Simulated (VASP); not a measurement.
# Sr3Y (Fm-3m) in VASP: notebook

The runs below take Sr3Y through single point, with r2SCAN.

All numbers are computed with VASP 6.6.1; they aren't measurements. Logs are shortened: lines on timing, memory, paths and dates and some standing lists are left out, and cuts for length are marked.

### Step 1. The cell of the first run

It takes space group Fm-3m (No. 225, cubic). The conventional cell has a = 9.084 Å, b = 9.084 Å, c = 9.084 Å, α = 90.00°, β = 90.00°, γ = 90.00°. Within 5.2 Å of Y (site symmetry m-3m) lie 14 Sr at 3.93 to 4.54 Å. Within 5.2 Å of Sr (site symmetry m-3m) lie 8 Sr at 3.93 Å and 6 Y at 4.54 Å. Sr (site symmetry -43m) has 4 Y at 3.93 Å and 10 Sr at 3.93 to 4.54 Å within 5.2 Å.

### Step 2. Single point, r2SCAN

Contents of POSCAR:

```
Sr3Y
1.0
    0.0000000000      4.5420907233      4.5420907233
    4.5420907233      0.0000000000      4.5420907233
    4.5420907233      4.5420907233      0.0000000000
Y Sr
1 3
Direct
    0.0000000000      0.0000000000      0.0000000000
    0.5000000000      0.5000000000      0.5000000000
    0.2500000000      0.2500000000      0.2500000000
    0.7500000000      0.7500000000      0.7500000000
```

Contents of INCAR.step1:

```
PREC = Accurate
ENCUT = 520
ISMEAR = -1
SIGMA = 0.05
LREAL = F
LASPH = T
NELM = 80
NBANDS = 28
GGA = PE
ALGO = Normal
EDIFF = 1E-4
LWAVE = T
LCHARG = F
```

Contents of INCAR.step2:

```
PREC = Accurate
ENCUT = 520
EDIFF = 1E-6
ISMEAR = -1
SIGMA = 0.05
LREAL = F
LASPH = T
NELM = 80
ALGO = Normal
ISIF = 2
LWAVE = F
LCHARG = F
METAGGA = R2SCAN
LMIXTAU = T
NBANDS = 28
ISTART = 1
```

Contents of KPOINTS:

```
Automatic mesh
0
Gamma
  4 4 4
```

Potentials or basis: VASP PAW PBE potentials, release 64 (Y_sv, Sr_sv).

Command:

```
$ cat potpaw_PBE.64/Y_sv/POTCAR potpaw_PBE.64/Sr_sv/POTCAR > POTCAR
$ cp INCAR.step1 INCAR
$ mpirun -np 1 vasp_std > vasp.out
$ cp INCAR.step2 INCAR
$ mpirun -np 1 vasp_std > vasp.out
```

OUTCAR:

```text
PREC = Accurate
   ENCUT = 520
   EDIFF = 1E-6
   ISMEAR = -1
   LREAL = F
   LASPH = T
   NELM = 80
   ISIF = 2
   METAGGA = R2SCAN
   ISTART = 1

 ion  position               nearest neighbor table
   1  0.000  0.000  0.000-   3 3.93   4 3.93   4 3.93   4 3.93   4 3.93   3 3.93   3 3.93   3 3.93
                             2 4.54   2 4.54   2 4.54   2 4.54   2 4.54   2 4.54
   2  0.500  0.500  0.500-   3 3.93   4 3.93   3 3.93   3 3.93   3 3.93   4 3.93   4 3.93   4 3.93
                             1 4.54   1 4.54   1 4.54   1 4.54   1 4.54   1 4.54
   3  0.250  0.250  0.250-   1 3.93   2 3.93   1 3.93   1 3.93   1 3.93   2 3.93   2 3.93   2 3.93
                             4 4.54   4 4.54   4 4.54   4 4.54   4 4.54   4 4.54
   4  0.750  0.750  0.750-   1 3.93   2 3.93   2 3.93   2 3.93   2 3.93   1 3.93   1 3.93   1 3.93
                             3 4.54   3 4.54   3 4.54   3 4.54   3 4.54   3 4.54

  LATTYP: Found a face centered cubic cell.
 ALAT       =     9.0841814466

  Lattice vectors:

 A1 = (   0.0000000000,   4.5420907233,   4.5420907233)
 A2 = (   4.5420907233,   0.0000000000,   4.5420907233)
 A3 = (   4.5420907233,   4.5420907233,   0.0000000000)

Analysis of symmetry for initial positions (statically):
=====================================================================
 Subroutine PRICEL returns:
 Original cell was already a primitive cell.

 Routine SETGRP: Setting up the symmetry group for a
 face centered cubic supercell.

 Subroutine GETGRP returns: Found 48 space group operations
 (whereof 48 operations were pure point group operations)
 out of a pool of 48 trial point group operations.

The static configuration has the point symmetry O_h .

Analysis of symmetry for dynamics (positions and initial velocities):
=====================================================================
 Subroutine PRICEL returns:
 Original cell was already a primitive cell.

 Routine SETGRP: Setting up the symmetry group for a
 face centered cubic supercell.

 Subroutine GETGRP returns: Found 48 space group operations
 (whereof 48 operations were pure point group operations)
 out of a pool of 48 trial point group operations.

The dynamic configuration has the point symmetry O_h .

 Subroutine INISYM returns: Found 48 space group operations
 (whereof 48 operations are pure point group operations),
 and found     1 'primitive' translations

----------------------------------------------------------------------------------------

                                     Primitive cell

  volume of cell :     187.4120

  direct lattice vectors                    reciprocal lattice vectors
     0.000000000  4.542090723  4.542090723    -0.110081465  0.110081465  0.110081465
     4.542090723  0.000000000  4.542090723     0.110081465 -0.110081465  0.110081465
     4.542090723  4.542090723  0.000000000     0.110081465  0.110081465 -0.110081465

  length of vectors
     6.423486302  6.423486302  6.423486302     0.190666690  0.190666690  0.190666690

  position of ions in fractional coordinates (direct lattice)
     0.000000000  0.000000000  0.000000000
     0.500000000  0.500000000  0.500000000
     0.250000000  0.250000000  0.250000000
     0.750000000  0.750000000  0.750000000

  ion indices of the primitive-cell ions
   primitive index   ion index
                 1           1
                 2           2
                 3           3
                 4           4

----------------------------------------------------------------------------------------

 KPOINTS: Automatic mesh

Automatic generation of k-mesh.
 Grid dimensions read from file:
 generate k-points for:    4    4    4

 Generating k-lattice:

  Cartesian coordinates                     Fractional coordinates (reciprocal lattice)
    -0.027520366  0.027520366  0.027520366     0.250000000  0.000000000  0.000000000
     0.027520366 -0.027520366  0.027520366     0.000000000  0.250000000  0.000000000
     0.027520366  0.027520366 -0.027520366     0.000000000  0.000000000  0.250000000

  Length of vectors
     0.047666672  0.047666672  0.047666672

  Shift w.r.t. Gamma in fractional coordinates (k-lattice)
     0.000000000  0.000000000  0.000000000

 Subroutine IBZKPT returns following result:
 ===========================================

 Found      8 irreducible k-points:

 Following reciprocal coordinates:
            Coordinates               Weight
  0.000000  0.000000  0.000000      1.000000
  0.250000  0.000000  0.000000      8.000000
  0.500000  0.000000  0.000000      4.000000
  0.250000  0.250000  0.000000      6.000000
  0.500000  0.250000  0.000000     24.000000
 -0.250000  0.250000  0.000000     12.000000
  0.500000  0.500000  0.000000      3.000000
 -0.250000  0.500000  0.250000      6.000000
   k-points           NKPTS =      8   k-points in BZ     NKDIM =      8   number of bands    NBANDS=     28
   number of dos      NEDOS =    301   number of ions     NIONS =      4
   total plane-waves  NPLWV = 110592
   dimension x,y,z NGX =    48 NGY =   48 NGZ =   48
   dimension x,y,z NGXF=    96 NGYF=   96 NGZF=   96
   ions per type =               1   3
   NGX,Y,Z   is equivalent  to a cutoff of  12.42, 12.42, 12.42 a.u.
   NGXF,Y,Z  is equivalent  to a cutoff of  24.85, 24.85, 24.85 a.u.
 SYSTEM =  unknown system
   PREC   = accura    normal or accurate (medium, high low for compatibility)
   ISTART =      1    job   : 0-new  1-cont  2-samecut
   ICHARG =      0    charge: 1-file 2-atom 10-const
   ISPIN  =      1    spin polarized calculation?
   LNONCOLLINEAR =      F non collinear calculations
   LSORBIT =      F    spin-orbit coupling
   LASPH  =      T    aspherical Exc in radial PAW
   ENCUT  =  520.0 eV  38.22 Ry    6.18 a.u.  11.94 11.94 11.94*2*pi/ulx,y,z
   NELM   =     80;   NELMIN=  2; NELMDL=  0     # of ELM steps
   EDIFF  = 0.1E-05   stopping-criterion for ELM
   LREAL  =      F    real-space projection
   EDIFFG = 0.1E-04   stopping-criterion for IOM
   NSW    =      0    number of steps for IOM
   IBRION =     -1    ionic relax: 0-MD 1-quasi-New 2-CG
   NFREE  =      0    steps in history (QN), initial steepest desc. (CG)
   ISIF   =      2    stress and relaxation
   ISYM   =      2    0-nonsym 1-usesym 2-fastsym
   POTIM  = 0.5000    time-step for ionic-motion
   TEBEG  =    0.0;   TEEND  =   0.0 temperature during run
   PSTRESS=    0.0 pullay stress
   NELECT =      41.0000    total number of electrons
   NUPDOWN=      -1.0000    fix difference up-down
   EMIN   =  10.00;   EMAX   =-10.00  energy-range for DOS
   EFERMI =   0.00;   METHOD = LEGACY
   ISMEAR =    -1;   SIGMA  =   0.05  broadening in eV -4-tet -1-fermi 0-gaus
   EFERMI_NEDOS =   21; number of points for ismear=-14 and -15
   IALGO  =     38    algorithm
   IMIX   =      4    mixing-type and parameters
     AMIX     =   0.40;   BMIX     =  1.00
     AMIX_MAG =   1.60;   BMIX_MAG =  1.00
  volume/ion in A,a.u.               =      46.85       316.18
  Fermi-wavevector in a.u.,A,eV,Ry     =   0.986439  1.864100 13.239316  0.973062
  Thomas-Fermi vector in A             =   2.117820
   LORBIT       =      0    0 simple, 1 ext, 2 COOP (PROOUT), +10 PAW based schemes
   METAGGA = R2SCAN    functional components
   LHFCALC =     F    Hartree Fock is set to
   AEXX    =    0.0000 exact exchange contribution
   IVDW    =     0    specifies the selected vdW correction
   LEPSILON=     F    determine dielectric tensor
   LRPA    =     F    only Hartree local field effects (RPA)
 non-spin polarized calculation
  energy-cutoff  :      520.00
  volume of cell :      187.41
 maximum number of plane-waves:      5092
   NGX = 23   NGY = 23   NGZ = 23

 number of electron      41.0000000 magnetization

 Free energy of the ion-electron system (eV)
  ---------------------------------------------------
  ext. energy  EPLUGINS =         0.00000000
  ---------------------------------------------------
  free energy    TOTEN  =       -64.77743900 eV

  energy without entropy =      -64.71839537  energy(sigma->0) =      -64.74791719

 E-fermi :   2.0822     XC(G=0):  -8.3894

 val. band max:        1.9107053482   @ k =   0.5000   0.0000   0.0000
 cond. band min:       2.0996138114   @ k =   0.5000   0.0000   0.0000
 fundamental gap:      0.1889084632
 Fermi energy:         2.0822341598

 k-point     1 :       0.0000    0.0000    0.0000
  band No.  band energies     occupation
      1     -43.3796      2.00000
      2     -35.6430      2.00000
      3     -35.4758      2.00000
      4     -35.4714      2.00000
      5     -22.6584      2.00000
      6     -22.6584      2.00000
[... 20 lines left out ...]
     27       4.5982      0.00000
     28       4.5982      0.00000

 k-point     2 :       0.2500    0.0000    0.0000
  band No.  band energies     occupation
      1     -43.3796      2.00000
      2     -35.6421      2.00000
      3     -35.4757      2.00000
      4     -35.4724      2.00000
      5     -22.6585      2.00000
      6     -22.6585      2.00000
[... 20 lines left out ...]
     27       4.2016      0.00000
     28       4.4087      0.00000

 k-point     3 :       0.5000    0.0000    0.0000
  band No.  band energies     occupation
      1     -43.3796      2.00000
      2     -35.6411      2.00000
      3     -35.4749      2.00000
      4     -35.4742      2.00000
      5     -22.6586      2.00000
      6     -22.6586      2.00000
[... 20 lines left out ...]
     27       3.6012      0.00000
     28       3.6012      0.00000

 k-point     4 :       0.2500    0.2500    0.0000
  band No.  band energies     occupation
      1     -43.3796      2.00000
      2     -35.6418      2.00000
      3     -35.4759      2.00000
      4     -35.4725      2.00000
      5     -22.6586      2.00000
      6     -22.6586      2.00000
[... 20 lines left out ...]
     27       4.3962      0.00000
     28       4.7108      0.00000

 k-point     5 :       0.5000    0.2500    0.0000
  band No.  band energies     occupation
      1     -43.3796      2.00000
      2     -35.6408      2.00000
      3     -35.4754      2.00000
      4     -35.4740      2.00000
      5     -22.6587      2.00000
      6     -22.6587      2.00000
[... 20 lines left out ...]
     27       3.9152      0.00000
     28       3.9180      0.00000

 k-point     6 :      -0.2500    0.2500    0.0000
  band No.  band energies     occupation
      1     -43.3796      2.00000
      2     -35.6411      2.00000
      3     -35.4754      2.00000
      4     -35.4737      2.00000
      5     -22.6586      2.00000
      6     -22.6586      2.00000
[... 20 lines left out ...]
     27       3.8542      0.00000
     28       4.3607      0.00000

 k-point     7 :       0.5000    0.5000    0.0000
  band No.  band energies     occupation
      1     -43.3796      2.00000
      2     -35.6405      2.00000
      3     -35.4760      2.00000
      4     -35.4737      2.00000
      5     -22.6589      2.00000
      6     -22.6589      2.00000
[... 20 lines left out ...]
     27       4.3411      0.00000
     28       4.3411      0.00000

 k-point     8 :      -0.2500    0.5000    0.2500
  band No.  band energies     occupation
      1     -43.3796      2.00000
      2     -35.6405      2.00000
      3     -35.4749      2.00000
      4     -35.4749      2.00000
      5     -22.6589      2.00000
      6     -22.6586      2.00000
[... 20 lines left out ...]
     27       3.7239      0.00000
     28       4.1067      0.00000

------------------------ aborting loop because EDIFF is reached ----------------------------------------

  FORCE on cell =-STRESS in cart. coord.  units (eV):
  Direction    XX          YY          ZZ          XY          YZ          ZX
  --------------------------------------------------------------------------------------
  -------------------------------------------------------------------------------------
  Total        0.0459337      0.0459337      0.0459337     -0.0000000     -0.0000000      0.0000000
  in kB        0.3926852      0.3926852      0.3926852     -0.0000000     -0.0000000      0.0000000
  external PRESSURE =       0.3926852 kB  Pullay stress =       0.0000000 kB

 VOLUME and BASIS-vectors are now :
 -----------------------------------------------------------------------------
  energy-cutoff  :      520.00
  volume of cell :      187.41
      direct lattice vectors                 reciprocal lattice vectors
     0.000000000  4.542090723  4.542090723    -0.110081465  0.110081465  0.110081465
     4.542090723  0.000000000  4.542090723     0.110081465 -0.110081465  0.110081465
     4.542090723  4.542090723  0.000000000     0.110081465  0.110081465 -0.110081465

 POSITION                                       TOTAL-FORCE (eV/Angst)
 -----------------------------------------------------------------------------------
      0.00000      0.00000      0.00000        -0.000000      0.000000      0.000000
      4.54209      4.54209      4.54209        -0.000000      0.000000      0.000000
      2.27105      2.27105      2.27105         0.000000      0.000000      0.000000
      6.81314      6.81314      6.81314        -0.000000     -0.000000     -0.000000
 -----------------------------------------------------------------------------------
    total drift:                               -0.000000     -0.000000     -0.000000

  FREE ENERGIE OF THE ION-ELECTRON SYSTEM (eV)
  ---------------------------------------------------
  free  energy   TOTEN  =       -64.7774390040 eV

  energy  without entropy=      -64.7183953678  energy(sigma->0) =      -64.74791719
```

It took 3.6 min on 1 thread of Intel Xeon Platinum 8259CL at 2.50GHz (Skylake/Cascade Lake), shared host; peak memory 0.38 GiB.

Results:

* Free energy: -64.7774 eV
* Pressure: 0.0 GPa

Caveat: the PAW data sets were made with another functional, which shifts forces and pressure a little.

[end of part 1 of 2]
